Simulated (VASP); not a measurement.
# Mg3B8O15 (borate glass) in VASP: electric field gradients with PBE

Aim: the electric field gradients of Mg3B8O15 (borate glass) with PBE.

Everything below comes from runs of VASP 6.6.1. Logs are shortened: lines on timing, memory, paths and dates and some standing lists are left out, and cuts for length are marked.

### 1 The cell of the first run

The cell holds an amorphous packing of atoms, 26 atoms: a = 7.191 Å, b = 6.295 Å, c = 6.464 Å, α = 75.45°, β = 101.24°, γ = 90.23°.

### 2 Electric field gradients, PBE

File INCAR:

```
SYSTEM = Mg3B8O15
ALGO = Normal ; EDIFF = 1E-8
ENCUT = 520 ; GGA = PE
ISIF = 2 ; ISMEAR = 0
ISYM = 0 ; LASPH = .TRUE.
LCHARG = .FALSE. ; LEFG = .TRUE.
LREAL = Auto ; LWAVE = .FALSE.
NBANDS = 79 ; NELM = 60
PREC = Accurate ; SIGMA = 0.01
```

File KPOINTS:

```
k-points
0
G
  2 2 2
  0 0 0
```

File POSCAR:

```
Mg3B8O15
1.0
    7.1600161500      0.0269249200     -0.6706263700
    0.0269249200      6.2427250700      0.8113692000
   -0.6706263700      0.8113692000      6.3777235200
B Mg O
8 3 15
Direct
    0.5191052400      0.1647056000      0.9080709500
    1.0350947400      0.6801944300      0.7686236100
    0.9089149400      0.8934965500      0.9977417700
    0.6413453200      0.2372381400      0.2785225300
    0.1888427300      0.4768477100      0.1080881700
    0.9350477500      0.9657786900      0.3880590800
    0.9991245900      0.2835248500      0.8728762400
    0.5271391000      0.9795349200      0.6023756800
    0.9325818800      0.4916086800      0.3599385200
    0.5116522200      0.6343674700      0.9001333100
    0.4781136600      0.5057944900      0.4680936800
    0.2238996300      0.6344711700     -0.0768738700
    0.6355857000      0.4804984000      0.2196598300
   -0.1426353400      0.1726942100      0.3554178300
    0.2088138000      0.5059103800      0.3094904100
    1.0399372400      0.8538332200      0.5829314000
    0.5513418700      0.1804735600      0.4704317600
    0.5296435800      0.7791477400      0.5678878100
    0.9010700400      0.7122588300      0.9152271400
    0.5060450900     -0.0215053600      0.8188440900
    0.9710755100      0.4705151900      0.6988981200
    0.9115713700      0.8491830400      0.2220901900
    0.4911869500      0.3711840500      0.7834127900
    0.1136524700      0.2823209000      0.0687260700
    0.9089235100      0.0963210000      0.8557472600
    0.5620914200      0.1122081500      0.1292946100
```

Potentials or basis: VASP PAW PBE potentials, release 64 (B, Mg, O).

The run is started by

```bash
> cat potpaw_PBE.64/B/POTCAR potpaw_PBE.64/Mg/POTCAR potpaw_PBE.64/O/POTCAR > POTCAR
> mpirun -np 1 vasp_std > vasp.out
```

OUTCAR:

```text
SYSTEM = Mg3B8O15
   EDIFF = 1E-8
   ENCUT = 520
   GGA = PE
   ISIF = 2
   ISMEAR = 0
   ISYM = 0
   LASPH = .TRUE.
   LREAL = Auto
   NELM = 60
   PREC = Accurate

 ion  position               nearest neighbor table
   1  0.519  0.165  0.908-  23 1.34  26 1.36  20 1.43
   2  0.035  0.680  0.769-  16 1.41  12 1.50  19 1.52  21 1.54
   3  0.909  0.893  0.998-  19 1.37  25 1.37  22 1.40
   4  0.641  0.237  0.279-  26 1.43  17 1.47  13 1.48  14 1.56   9 2.68  11 2.71
   5  0.189  0.477  0.108-  15 1.34  24 1.40  12 1.41   9 2.70  11 2.85
   6  0.935  0.966  0.388-  16 1.36  14 1.37  22 1.43
   7  0.999  0.284  0.873-  25 1.36  24 1.37  21 1.39
   8  0.527  0.980  0.602-  18 1.34  17 1.37  20 1.43  10 2.53
   9  0.933  0.492  0.360-  15 2.07  14 2.08  21 2.12  13 2.16  22 2.20   4 2.68   5 2.70  11 3.48

  10  0.512  0.634  0.900-  23 1.98  13 2.07  20 2.10  12 2.10  18 2.14   8 2.53  11 3.06  11 3.61
[... 4 lines left out ...]
  13  0.636  0.480  0.220-   4 1.48  10 2.07   9 2.16  11 2.17
  14  0.857  0.173  0.355-   6 1.37   4 1.56   9 2.08
  15  0.209  0.506  0.309-   5 1.34  11 2.01   9 2.07
  16  0.040  0.854  0.583-   6 1.36   2 1.41
  17  0.551  0.180  0.470-   8 1.37   4 1.47  11 2.11
  18  0.530  0.779  0.568-   8 1.34  11 1.99  10 2.14
  19  0.901  0.712  0.915-   3 1.37   2 1.52
  20  0.506  0.978  0.819-   1 1.43   8 1.43  10 2.10
  21  0.971  0.471  0.699-   7 1.39   2 1.54   9 2.12
  22  0.912  0.849  0.222-   3 1.40   6 1.43   9 2.20
  23  0.491  0.371  0.783-   1 1.34  10 1.98  11 1.98
  24  0.114  0.282  0.069-   7 1.37   5 1.40
  25  0.909  0.096  0.856-   7 1.36   3 1.37
  26  0.562  0.112  0.129-   1 1.36   4 1.43

IMPORTANT INFORMATION: All symmetrisations will be switched off!
NOSYMM: (Re-)initialisation of all symmetry stuff for point group C_1.

----------------------------------------------------------------------------------------

                                     Primitive cell

  volume of cell :     277.5165

  direct lattice vectors                    reciprocal lattice vectors
     7.160016150  0.026924920 -0.670626370     0.141094532 -0.002579470  0.015164442
     0.026924920  6.242725070  0.811369200    -0.002579470  0.162926784 -0.020998658
    -0.670626370  0.811369200  6.377723520     0.015164442 -0.020998658  0.161061754

  length of vectors
     7.191404310  6.295288812  6.464009360     0.141930549  0.164294656  0.163131213

  position of ions in fractional coordinates (direct lattice)
     0.519105240  0.164705600  0.908070950
[... 771 lines left out ...]
  -------------------------------------------------------------------------------------
  Total       -0.0136842      0.4829509      0.5314692      0.0625143      0.2950994     -0.3693291
  in kB       -0.0790025      2.7882056      3.0683151      0.3609119      1.7036881     -2.1322365
  external PRESSURE =       1.9258394 kB  Pullay stress =       0.0000000 kB

 VOLUME and BASIS-vectors are now :
 -----------------------------------------------------------------------------
  energy-cutoff  :      520.00
  volume of cell :      277.52
      direct lattice vectors                 reciprocal lattice vectors
     7.160016150  0.026924920 -0.670626370     0.141094532 -0.002579470  0.015164442
     0.026924920  6.242725070  0.811369200    -0.002579470  0.162926784 -0.020998658
    -0.670626370  0.811369200  6.377723520     0.015164442 -0.020998658  0.161061754

 POSITION                                       TOTAL-FORCE (eV/Angst)
 -----------------------------------------------------------------------------------
      3.11226      1.77897      5.57694        -0.027806     -0.052108      0.001991
     -0.24587      4.87085      5.43042         0.013796      0.025489     -0.045610
      5.86279      6.41186      6.47873        -0.040512      0.004787      0.019890
      4.41165      1.72427      1.53872         0.008338     -0.022508      0.025262
      1.29247      3.06961      0.94961         0.036965     -0.010021      0.038789
      6.46072      6.36913      2.63147         0.040500     -0.011010      0.014464
[... 18 lines left out ...]
      5.93661      1.32011      4.92632        -0.002517     -0.003458      0.006847
      3.94090      0.82052      0.53869         0.009220     -0.004111      0.022903
 -----------------------------------------------------------------------------------
    total drift:                               -0.006348      0.002135     -0.009103

  FREE ENERGIE OF THE ION-ELECTRON SYSTEM (eV)
  ---------------------------------------------------
  free  energy   TOTEN  =      -196.6257109935 eV

  energy  without entropy=     -196.6257109935  energy(sigma->0) =     -196.62571099

 Electric field gradients (V/A^2)
---------------------------------------------------------------------
 ion       V_xx      V_yy      V_zz      V_xy      V_xz      V_yz
---------------------------------------------------------------------
   1      29.474   -14.223   -15.251     3.213    -6.620     5.892
   2       2.448     0.391    -2.838     1.547    -0.810     4.414
   3      31.288   -19.069   -12.220    -1.461     6.051    -2.864
   4       8.863    -6.228    -2.635    -3.856     0.289    -2.755
   5      29.817    -5.417   -24.400   -16.208     2.147    -3.922
   6      22.642   -11.417   -11.225    20.158   -10.361     0.387
[... 18 lines left out ...]
  25      -5.977    69.426   -63.449    30.749   -15.438   -43.737
  26     -26.112   -40.593    66.706    23.735    30.602    42.139
---------------------------------------------------------------------

 Electric field gradients after diagonalization (V/A^2)
 (convention: |V_zz| > |V_xx| > |V_yy|)
----------------------------------------------------------------------
 ion       V_xx      V_yy      V_zz     asymmetry (V_yy - V_xx)/ V_zz
----------------------------------------------------------------------
   1     -21.631    -8.926    30.557       0.416
   2       3.978     2.226    -6.204       0.283
   3     -20.119   -12.062    32.180       0.250
   4      -8.357    -1.505     9.862       0.695
   5     -25.205   -11.128    36.332       0.387
   6     -22.958   -10.949    33.908       0.354
[... 18 lines left out ...]
  25     -77.110   -16.926    94.035       0.640
  26     -61.192   -31.508    92.700       0.320
----------------------------------------------------------------------

           NMR quadrupolar parameters

 Cq : quadrupolar parameter    Cq=e*Q*V_zz/h
 eta: asymmetry parameters     (V_yy - V_xx)/ V_zz
 Q  : nuclear electric quadrupole moment in mb (millibarn)
----------------------------------------------------------------------
 ion       Cq(MHz)       eta       Q (mb)
----------------------------------------------------------------------
   1       0.074       0.416       1.000
   2      -0.015       0.283       1.000
   3       0.078       0.250       1.000
   4       0.024       0.695       1.000
   5       0.088       0.387       1.000
   6       0.082       0.354       1.000
[... 18 lines left out ...]
  25       0.227       0.640       1.000
  26       0.224       0.320       1.000
----------------------------------------------------------------------
```

OSZICAR:

```text
N       E                     dE             d eps       ncg     rms          rms(c)
DAV:   1     0.750253595640E+03    0.75025E+03   -0.63698E+04  1264   0.142E+03
DAV:   2    -0.158380441188E+03   -0.90863E+03   -0.88396E+03  1574   0.333E+02
[... 12 lines left out ...]
DAV:  15    -0.196625714522E+03   -0.36648E-05   -0.58831E-05  1552   0.366E-02    0.174E-02
DAV:  16    -0.196625710819E+03    0.37028E-05   -0.24098E-05  1416   0.263E-02    0.509E-03
DAV:  17    -0.196625710974E+03   -0.15500E-06   -0.43508E-06  1456   0.924E-03    0.260E-03
DAV:  18    -0.196625711038E+03   -0.63893E-07   -0.95702E-07  1384   0.440E-03    0.179E-03
DAV:  19    -0.196625710986E+03    0.52368E-07   -0.15464E-07  1664   0.238E-03    0.628E-04
DAV:  20    -0.196625710994E+03   -0.77280E-08   -0.80884E-08  1376   0.125E-03
   1 F= -.19662571E+03 E0= -.19662571E+03  d E =-.234571E-18
```

stdout:

```text
POSCAR found type information on POSCAR B MgO
 POSCAR found :  3 types and      26 ions
 scaLAPACK will be used
 LDA part: xc-table for (Slater+PW92), standard interpolation
 POSCAR, INCAR and KPOINTS ok, starting setup
 FFT: planning ... GRIDC
 FFT: planning ... GRID_SOFT
 FFT: planning ... GRID
 WAVECAR not read
 entering main loop
ion   1
     0.0000257    -2.5926544    -5.7915914    11.4902536     5.4545467   -19.4655855
     0.0000354    -2.5926544    -5.7915914    11.4902536     5.4545466   -19.4655854
     0.0000487    -2.5926544    -5.7915914    11.4902535     5.4545466   -19.4655854
     0.0000671    -2.5926544    -5.7915914    11.4902535     5.4545466   -19.4655853

     0.0000257    -3.5505486    -7.9255620    15.3696440     7.3860738   -25.8863209
     0.0000354    -3.5505485    -7.9255618    15.3696436     7.3860736   -25.8863203
     0.0000487    -3.5505483    -7.9255614    15.3696430     7.3860733   -25.8863193
     0.0000671    -3.5505480    -7.9255608    15.3696419     7.3860728   -25.8863175
[... 106 lines left out ...]
     0.0000337     0.8614215     3.3394655     6.3647417     1.7958537    -5.5033288
     0.0000464     0.8614210     3.3394633     6.3647375     1.7958525    -5.5033252
     0.0000638     0.8614200     3.3394597     6.3647305     1.7958505    -5.5033192
     0.0000879     0.8614185     3.3394536     6.3647189     1.7958473    -5.5033093

ion  12
     0.0000293     1.0636692    19.2239164    -4.4502436   -10.5
```

It used 1100 s of CPU time on 1 thread of AMD EPYC 7R13 Processor (Zen 3), with other jobs on the host.

What came out:

```
Free energy            : -196.6257 eV
Pressure               : 0.2 GPa
Largest force          : 0.120 eV/Å
Band gap on the k mesh : 5.09 eV, indirect (least direct gap 5.32 eV)
```

Forces in eV/Å, atoms in the order of the input:
```
B   -0.028 -0.052  0.002
B    0.014  0.025 -0.046
B   -0.041  0.005  0.020
B    0.008 -0.023  0.025
B    0.037 -0.010  0.039
B    0.041 -0.011  0.014
B   -0.035 -0.046 -0.052
B   -0.011  0.016 -0.008
Mg  -0.004  0.002  0.012
Mg  -0.015  0.011 -0.012
Mg  -0.002  0.001  0.023
O    0.080  0.026 -0.037
O   -0.012  0.099 -0.013
O   -0.007  0.078 -0.005
O   -0.001  0.020  0.112
O   -0.012 -0.005  0.007
O   -0.007  0.057  0.002
O   -0.003 -0.117 -0.025
O   -0.007 -0.068 -0.016
O   -0.001 -0.052  0.024
O   -0.006  0.018 -0.084
O    0.001 -0.032  0.010
O   -0.001  0.094 -0.042
O    0.006 -0.029  0.020
O   -0.003 -0.003  0.007
O    0.009 -0.004  0.023
```

Stress tensor (GPa, compression positive):
```
-0.01  0.04 -0.21
 0.04  0.28  0.17
-0.21  0.17  0.31
```

Levels at points of the mesh, in eV from the valence-band top:
```
           k point  band 56  band 57  band 58  band 59  band 60  band 61  band 62  band 63  band 64  band 65
(0.00, 0.00, 0.00)    -0.69    -0.53    -0.50    -0.30    -0.23     5.09     5.57     6.24     6.91     7.38
(0.50, 0.00, 0.00)    -0.66    -0.53    -0.48    -0.31    -0.25     5.52     6.13     6.42     6.53     7.00
(0.00, 0.50, 0.00)    -0.66    -0.51    -0.40    -0.38    -0.24     5.63     6.04     6.32     6.72     6.77
(0.50, 0.50, 0.00)    -0.63    -0.62    -0.42    -0.33    -0.24     5.71     6.00     6.84     6.95     7.19
(0.00, 0.00, 0.50)    -0.70    -0.62    -0.42    -0.28    -0.12     5.55     6.22     6.32     6.52     6.80
(0.50, 0.00, 0.50)    -0.72    -0.68    -0.45    -0.29    -0.11     5.63     6.14     6.82     6.89     7.15
(0.00, 0.50, 0.50)    -0.66    -0.51    -0.44    -0.29    -0.04     5.71     6.12     6.62     6.94     7.01
(0.50, 0.50, 0.50)    -0.61    -0.55    -0.44    -0.32     0.00     5.79     6.09     6.79     7.06     7.19
```

Electric field gradients, principal values (V/Å²):
| atom | least | middle | greatest (by size) |
| --- | --- | --- | --- |
| 1 B | -8.926 | -21.631 | 30.557 |
| 2 B | 2.226 | 3.978 | -6.204 |
| 3 B | -12.062 | -20.119 | 32.180 |
| 4 B | -1.505 | -8.357 | 9.862 |
| 5 B | -11.128 | -25.205 | 36.332 |
| 6 B | -10.949 | -22.958 | 33.908 |
| 7 B | -15.047 | -16.181 | 31.229 |
| 8 B | -7.022 | -23.031 | 30.053 |
| 9 Mg | 1.681 | 10.073 | -11.754 |
| 10 Mg | -5.722 | -12.629 | 18.351 |
| 11 Mg | -0.770 | -9.899 | 10.669 |
| 12 O | 18.648 | 86.185 | -104.833 |
| 13 O | -16.217 | -39.172 | 55.389 |
| 14 O | 12.915 | 87.584 | -100.498 |
| 15 O | 34.686 | 49.099 | -83.785 |
| 16 O | -9.011 | -101.582 | 110.592 |
| 17 O | -20.192 | -67.546 | 87.738 |
| 18 O | 3.061 | 51.862 | -54.923 |
| 19 O | -11.895 | -75.501 | 87.396 |
| 20 O | -32.457 | -43.702 | 76.159 |
| 21 O | 1.444 | 69.214 | -70.658 |
| 22 O | -24.336 | -68.291 | 92.627 |
| 23 O | 2.730 | 50.099 | -52.828 |
| 24 O | -7.214 | -67.343 | 74.557 |
| 25 O | -16.926 | -77.110 | 94.035 |
| 26 O | -31.508 | -61.192 | 92.700 |

Caveat: the k points lie up to 0.52 Å⁻¹ apart; without QUAD_EFG the Cq values of the log hold for a quadrupole moment of 1 mb, not for the nuclei.
